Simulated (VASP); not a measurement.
# LuSe (I4/mmm) in VASP: notebook

LuSe is run at these levels: PBEsol; tasks: single point.

Everything below comes from runs of VASP 6.6.1. Logs are shortened: lines on timing, memory, paths and dates and some standing lists are left out, and cuts for length are marked.

### Step 1. The cell of the first run

Symmetry: I4/mmm, No. 139, tetragonal system. Conventional cell: a = 3.898 Å, b = 3.898 Å, c = 5.404 Å, α = 90.00°, β = 90.00°, γ = 90.00°. Lu (site symmetry 4/mmm) has 6 Se at 2.70 to 2.76 Å within 3.6 Å. Within 3.6 Å of Se (site symmetry 4/mmm) lie 6 Lu at 2.70 to 2.76 Å.

### Step 2. Single point, PBEsol (20.53 Å³/atom)

File INCAR:

```
  PREC = Accurate
  ENCUT = 520
  EDIFF = 1E-6
  ISMEAR = 0
  SIGMA = 0.15
  LREAL = False
  LASPH = True
  NELM = 80
  ALGO = Normal
  ISIF = 2
  LWAVE = False
  LCHARG = False
  GGA = PS
  NBANDS = 22
```

File KPOINTS:

```
Automatic mesh
0
Gamma
  16 16 16
```

File POSCAR:

```
LuSe
1.0
    0.0000000000      2.7565900601      2.7020095769
    2.7565900601      0.0000000000      2.7020095769
    2.7565900601      2.7565900601      0.0000000000
Lu Se
1 1
Direct
    0.5000000000      0.5000000000      0.5000000000
    0.0000000000      0.0000000000      0.0000000000
```

Potentials or basis: VASP PAW PBE potentials, release 64 (Lu, Se).

On the command line:

```bash
$ cat potpaw_PBE.64/Lu/POTCAR potpaw_PBE.64/Se/POTCAR > POTCAR
$ mpirun -np 1 vasp_std > vasp.out
```

OUTCAR:

```text
PREC = Accurate
   ENCUT = 520
   EDIFF = 1E-6
   ISMEAR = 0
   LREAL = False
   LASPH = True
   NELM = 80
   ISIF = 2
   GGA = PS

 ion  position               nearest neighbor table
   1  0.500  0.500  0.500-   2 2.70   2 2.70   2 2.76   2 2.76   2 2.76   2 2.76
   2  0.000  0.000  0.000-   1 2.70   1 2.70   1 2.76   1 2.76   1 2.76   1 2.76

  LATTYP: Found a body centered tetragonal cell.
 ALAT       =     3.8984070489
 C/A-ratio  =     1.3862121338

  Lattice vectors:

 A1 = (   0.0000000000,  -2.7565900601,  -2.7020095769)
 A2 = (   0.0000000000,   2.7565900601,  -2.7020095769)
 A3 = (   2.7565900601,   0.0000000000,   2.7020095769)

Analysis of symmetry for initial positions (statically):
=====================================================================
 Subroutine PRICEL returns:
 Original cell was already a primitive cell.

 Routine SETGRP: Setting up the symmetry group for a
 body centered tetragonal supercell.

 Subroutine GETGRP returns: Found 16 space group operations
 (whereof 16 operations were pure point group operations)
 out of a pool of 16 trial point group operations.

The static configuration has the point symmetry D_4h.

Analysis of symmetry for dynamics (positions and initial velocities):
=====================================================================
 Subroutine PRICEL returns:
 Original cell was already a primitive cell.

 Routine SETGRP: Setting up the symmetry group for a
 body centered tetragonal supercell.

 Subroutine GETGRP returns: Found 16 space group operations
 (whereof 16 operations were pure point group operations)
 out of a pool of 16 trial point group operations.

The dynamic configuration has the point symmetry D_4h.

 Subroutine INISYM returns: Found 16 space group operations
 (whereof 16 operations are pure point group operations),
 and found     1 'primitive' translations

----------------------------------------------------------------------------------------

                                     Primitive cell

  volume of cell :      41.0640

  direct lattice vectors                    reciprocal lattice vectors
     0.000000000  2.756590060  2.702009577    -0.181383517  0.181383517  0.185047457
[... 80 lines left out ...]
   ISPIN  =      1    spin polarized calculation?
   LNONCOLLINEAR =      F non collinear calculations
   LSORBIT =      F    spin-orbit coupling
   LASPH  =      T    aspherical Exc in radial PAW
   ENCUT  =  520.0 eV  38.22 Ry    6.18 a.u.   7.18  7.18  7.25*2*pi/ulx,y,z
   NELM   =     80;   NELMIN=  2; NELMDL= -5     # of ELM steps
   EDIFF  = 0.1E-05   stopping-criterion for ELM
   LREAL  =      F    real-space projection
   EDIFFG = 0.1E-04   stopping-criterion for IOM
   NSW    =      0    number of steps for IOM
   IBRION =     -1    ionic relax: 0-MD 1-quasi-New 2-CG
   NFREE  =      0    steps in history (QN), initial steepest desc. (CG)
   ISIF   =      2    stress and relaxation
   ISYM   =      2    0-nonsym 1-usesym 2-fastsym
   POTIM  = 0.5000    time-step for ionic-motion
   TEBEG  =    0.0;   TEEND  =   0.0 temperature during run
   PSTRESS=    0.0 pullay stress
   NELECT =      31.0000    total number of electrons
   NUPDOWN=      -1.0000    fix difference up-down
   EMIN   =  10.00;   EMAX   =-10.00  energy-range for DOS
   EFERMI =   0.00;   METHOD = LEGACY
   ISMEAR =     0;   SIGMA  =   0.15  broadening in eV -4-tet -1-fermi 0-gaus
   EFERMI_NEDOS =   21; number of points for ismear=-14 and -15
   IALGO  =     38    algorithm
   IMIX   =      4    mixing-type and parameters
     AMIX     =   0.40;   BMIX     =  1.00
     AMIX_MAG =   1.60;   BMIX_MAG =  1.00
  volume/ion in A,a.u.               =      20.53       138.56
  Fermi-wavevector in a.u.,A,eV,Ry     =   1.490648  2.816915 30.232556  2.222030
  Thomas-Fermi vector in A             =   2.603403
   LORBIT       =      0    0 simple, 1 ext, 2 COOP (PROOUT), +10 PAW based schemes
   GGA     = PS    functional components
   LHFCALC =     F    Hartree Fock is set to
   AEXX    =    0.0000 exact exchange contribution
   IVDW    =     0    specifies the selected vdW correction
   LEPSILON=     F    determine dielectric tensor
   LRPA    =     F    only Hartree local field effects (RPA)
 non-spin polarized calculation
 Gauss-broadening in eV      SIGMA  =   0.15
  energy-cutoff  :      520.00
  volume of cell :       41.06
 maximum number of plane-waves:      1119
 NGX is ok and might be reduce to    30
   NGX = 15   NGY = 15   NGZ = 15

 number of electron      31.0000006 magnetization

 Free energy of the ion-electron system (eV)
  ---------------------------------------------------
  ext. energy  EPLUGINS =         0.00000000
  ---------------------------------------------------
  free energy    TOTEN  =       -11.99977665 eV

  energy without entropy =      -11.98966409  energy(sigma->0) =      -11.99472037

 E-fermi :   6.1061     XC(G=0): -11.5236

 val. band max:        6.1028579378   @ k =   0.1250  -0.0000   0.0000
 cond. band min:       6.1072918457   @ k =  -0.3750   0.1250   0.3750
 fundamental gap:      0.0044339079
 Fermi energy:         6.1061379797

 k-point     1 :       0.0000    0.0000    0.0000
  band No.  band energies     occupation
      1     -51.0704      2.00000
      2     -21.7535      2.00000
      3     -21.7498      2.00000
      4     -21.7498      2.00000
      5      -9.9814      2.00000
      6      -0.0252      2.00000
[... 589 lines left out ...]
     21       7.6807      0.00000
     22      13.1979      0.00000

 [... further k-points ...]

------------------------ aborting loop because EDIFF is reached ----------------------------------------

  FORCE on cell =-STRESS in cart. coord.  units (eV):
  Direction    XX          YY          ZZ          XY          YZ          ZX
  --------------------------------------------------------------------------------------
  -------------------------------------------------------------------------------------
  Total        0.7620544      0.7620544      2.1442336      0.0000000     -0.0000000      0.0000000
  in kB       29.7327670     29.7327670     83.6606881      0.0000000     -0.0000000      0.0000000
  external PRESSURE =      47.7087407 kB  Pullay stress =       0.0000000 kB

 VOLUME and BASIS-vectors are now :
 -----------------------------------------------------------------------------
  energy-cutoff  :      520.00
  volume of cell :       41.06
      direct lattice vectors                 reciprocal lattice vectors
     0.000000000  2.756590060  2.702009577    -0.181383517  0.181383517  0.185047457
     2.756590060  0.000000000  2.702009577     0.181383517 -0.181383517  0.185047457
     2.756590060  2.756590060  0.000000000     0.181383517  0.181383517 -0.185047457

 POSITION                                       TOTAL-FORCE (eV/Angst)
 -----------------------------------------------------------------------------------
      2.75659      2.75659      2.70201        -0.000000     -0.000000      0.000000
      0.00000      0.00000      0.00000         0.000000      0.000000      0.000000
 -----------------------------------------------------------------------------------
    total drift:                                0.000000     -0.000000      0.000000

  FREE ENERGIE OF THE ION-ELECTRON SYSTEM (eV)
  ---------------------------------------------------
  free  energy   TOTEN  =       -11.9997766486 eV

  energy  without entropy=      -11.9896640896  energy(sigma->0) =      -11.99472037
```

stdout:

```text
POSCAR found type information on POSCAR LuSe
 POSCAR found :  2 types and       2 ions
 scaLAPACK will be used
 -----------------------------------------------------------------------------
|                                                                             |
|                                                                             |
|     You enforced a specific xc type in the INCAR file but a different       |
|     I HOPE YOU KNOW WHAT YOU ARE DOING!                                     |
|                                                                             |
 -----------------------------------------------------------------------------

 LDA part: xc-table for (Slater+PW92), standard interpolation
 POSCAR, INCAR and KPOINTS ok, starting setup
 FFT: planning ... GRIDC
 FFT: planning ... GRID_SOFT
 FFT: planning ... GRID
 WAVECAR not read
 entering main loop
```

Run time: 9.8 min. Hardware: 1 thread of Intel Xeon 8259CL, shared host; peak memory 0.45 GiB.

What came out:

* Free energy: -11.9998 eV
* Pressure: 4.8 GPa
* Band gap on the k mesh: zero (an odd number of electrons rules out a gap without spin polarisation)

Levels at points of the mesh, in eV from the Fermi level:
| k point | band 12 | band 13 | band 14 | band 15 | band 16 | band 17 | band 18 | band 19 | band 20 | band 21 |
| --- | --- | --- | --- | --- | --- | --- | --- | --- | --- | --- |
| (0.00, 0.00, 0.00) | -5.91 | -2.85 | -2.85 | -2.78 | -0.37 | -0.37 | -0.17 | 0.49 | 0.63 | 0.96 |
| (0.50, 0.00, 0.00) | -5.91 | -5.91 | -5.31 | -5.31 | 1.72 | 2.76 | 2.84 | 2.91 | 5.66 | 5.92 |
| (0.50, 0.50, 0.00) | -5.94 | -5.91 | -4.07 | -4.07 | -2.61 | 1.36 | 2.11 | 3.99 | 3.99 | 4.65 |
| (0.50, 0.00, 0.50) | -5.94 | -5.92 | -3.96 | -3.95 | -2.60 | 1.40 | 2.05 | 3.93 | 4.09 | 4.58 |

Caveat: the stress differs along the axes, from 3 to 8 GPa; the PAW data sets were made with another functional, which shifts forces and pressure a little; spin-orbit coupling is left out, which moves the levels of the heavy elements; an odd number of electrons without spin polarisation forces a metal; a magnetic or distorted state may lie lower.

### Step 3. Single point, PBEsol (20.53 Å³/atom)

File INCAR:

```
ALGO = Normal
EDIFF = 1E-6
ENCUT = 520
GGA = PS
ISIF = 2
ISMEAR = 0
LASPH = True
LCHARG = False
LREAL = False
LWAVE = False
NBANDS = 22
NELM = 60
PREC = Accurate
SIGMA = 0.15
```

File KPOINTS:

```
k-points
0
Gamma
  16 16 16
```

File POSCAR:

```
LuSe
1.0
    0.0000000000      2.6839159604      2.8503187499
    2.6839159604      0.0000000000      2.8503187499
    2.6839159604      2.6839159604      0.0000000000
Lu Se
1 1
Direct
    0.5000000000      0.5000000000      0.5000000000
    0.0000000000      0.0000000000      0.0000000000
```

Potentials or basis: VASP PAW PBE potentials, release 64 (Lu, Se).

On the command line:

```bash
$ cat potpaw_PBE.64/Lu/POTCAR potpaw_PBE.64/Se/POTCAR > POTCAR
$ mpirun -np 1 vasp_std > vasp.out
```

Wall time 9.7 min (1 thread of Intel Xeon 8259CL, shared host); peak memory 0.45 GiB.

It converged, with:

```
Free energy            : -11.9320 eV
Pressure               : 5.7 GPa
Band gap on the k mesh : zero (an odd number of electrons rules out a gap without spin polarisation)
```

Stress tensor (GPa, compression positive):
```
10.53  0.00  0.00
 0.00 10.53  0.00
 0.00  0.00 -3.90
```

Levels at points of the mesh, in eV from the Fermi level:
| k point | band 14 | band 15 | band 16 | band 17 | band 18 | band 19 |
| --- | --- | --- | --- | --- | --- | --- |
| (0.00, 0.00, 0.00) | -2.76 | -2.76 | -0.70 | -0.10 | -0.10 | -0.06 |
| (0.50, 0.00, 0.00) | -5.35 | -5.32 | 1.68 | 2.76 | 2.79 | 3.02 |
| (0.50, 0.50, 0.00) | -3.77 | -3.77 | -2.60 | 1.56 | 1.92 | 4.01 |
| (0.50, 0.00, 0.50) | -4.10 | -4.08 | -2.60 | 1.25 | 2.23 | 3.65 |

Caveat: the stress differs along the axes, from -4 to 11 GPa; the PAW data sets were made with another functional, which shifts forces and pressure a little; spin-orbit coupling is left out, which moves the levels of the heavy elements; an odd number of electrons without spin polarisation forces a metal; a magnetic or distorted state may lie lower.

### Step 4. Single point, PBEsol (20.53 Å³/atom)

INCAR: that of step 3 with these lines changed.

```diff
@@ -11,3 +11,3 @@
 NBANDS = 22
-NELM = 60
+NELM = 80
 PREC = Accurate
```

KPOINTS is that of step 3.

File POSCAR:

```
LuSe
1.0
    0.0000000000      2.7200818889      2.7750275430
    2.7200818889      0.0000000000      2.7750275430
    2.7200818889      2.7200818889      0.0000000000
Lu Se
1 1
Direct
    0.5000000000      0.5000000000      0.5000000000
    0.0000000000      0.0000000000      0.0000000000
```

On the command line:

```bash
$ cat potpaw_PBE.64/Lu/POTCAR potpaw_PBE.64/Se/POTCAR > POTCAR
$ mpirun -np 1 vasp_std > vasp.out
```

It took 10 min on 1 thread of Intel Xeon 8259CL, shared host; peak memory 0.46 GiB.

It converged, with:

| Quantity | Value |
| --- | --- |
| Free energy | -12.0000 eV |
| Pressure | 4.8 GPa |
| Band gap on the k mesh | zero (an odd number of electrons rules out a gap without spin polarisation) |

Stress tensor (GPa, compression positive):
```
6.48 0.00 0.00
0.00 6.48 0.00
0.00 0.00 1.36
```

Levels at points of the mesh, in eV from the Fermi level:
| k point | band 14 | band 15 | band 16 | band 17 | band 18 | band 19 |
| --- | --- | --- | --- | --- | --- | --- |
| (0.00, 0.00, 0.00) | -2.81 | -2.81 | -0.43 | -0.23 | -0.23 | 0.43 |
| (0.50, 0.00, 0.00) | -5.32 | -5.31 | 1.71 | 2.78 | 2.82 | 2.91 |
| (0.50, 0.50, 0.00) | -3.92 | -3.92 | -2.60 | 1.44 | 2.01 | 4.02 |
| (0.50, 0.00, 0.50) | -4.03 | -4.03 | -2.60 | 1.36 | 2.10 | 3.91 |

Caveat: the stress differs along the axes, from 1 to 6 GPa; the PAW data sets were made with another functional, which shifts forces and pressure a little; spin-orbit coupling is left out, which moves the levels of the heavy elements; an odd number of electrons without spin polarisation forces a metal; a magnetic or distorted state may lie lower.

### Step 5. Summary

| cell | gap on the mesh (eV) | pressure (GPa) |
| --- | --- | --- |
| a = 3.860, b = 3.860, c = 3.898 Å, angles 59.7, 59.7, 60.7°, 2 atoms | none | 4.8 |
| a = 3.915, b = 3.915, c = 3.796 Å, angles 61.0, 61.0, 58.0°, 2 atoms | none | 5.7 |
| a = 3.886, b = 3.886, c = 3.847 Å, angles 60.3, 60.3, 59.3°, 2 atoms | none | 4.8 |

Alike in all rows: task single point; level PBEsol; potentials or basis VASP PAW PBE potentials, release 64 (Lu, Se); no spin polarisation; k mesh 16 × 16 × 16; cutoff (eV) 520; smearing gaussian 0.15 eV.

Caveats: the PAW data sets were made with another functional, which shifts forces and pressure a little; spin-orbit coupling is left out, which moves the levels of the heavy elements; an odd number of electrons without spin polarisation forces a metal; a magnetic or distorted state may lie lower; the stress differs along the axes, from 3 to 8 GPa (at least some runs); the stress differs along the axes, from -4 to 11 GPa (at least some runs); the stress differs along the axes, from 1 to 6 GPa (at least some runs).

Absolute energies hang on the potentials; compare differences alone.

The gap in the log of VASP goes by the Fermi energy; the results here count the filled bands.